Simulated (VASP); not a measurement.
Data:

```xyz
2
Lattice="2.8233 0.0000 0.0565 0.0000 2.8233 0.0000 0.0812 0.0000 4.0598" Properties=species:S:1:pos:R:3 pbc="T T T"
Ti     0.0000     0.0000     0.0000
Al     1.4523     1.4117     2.0581
```

Computed with PBE GGA, VASP's PBE PAW potentials (set 64) (plane waves; VASP). Numerical set-up: 480 eV cut-off, 12×12×8 Γ-centred mesh, first-order Methfessel-Paxton smearing of 0.10 eV, potentials Ti_sv Al.

Task: Estimate the energy per atom (σ→0), band gap (on the k-mesh) with the smallest direct gap where there is one.

Result: 
The band gap (on the k-mesh) is none (metal, semimetal or under 0.01 eV). The energy per atom (σ→0) is -6.188 eV/atom.

The compound is TiAl in the L1_0 structure. This cell was strained or had an atom moved on purpose. The electron count is odd and the run is not spin-polarised, which forces a metal.
